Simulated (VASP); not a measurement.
Method: PBEsol GGA, VASP's PBE PAW potentials (set 64) (plane waves; VASP). Each cell was relaxed at this level, except that of NaF, which was held at a = 4.63 Å.

Q: Which of these has an unstable (imaginary) mode at Γ?
(A) NaF, Fm-3m (225)
(B) Mg2ZnO3, P-3m1 (164)
(C) TiRu, Pm-3m (221)
(D) ZrPbO3, Pm-3m (221)

A: D, ZrPbO3, Pm-3m (221). Its optical Γ-point modes are 134i (×3), 69 (×3), 155 (×3), 555 (×3) cm⁻¹.
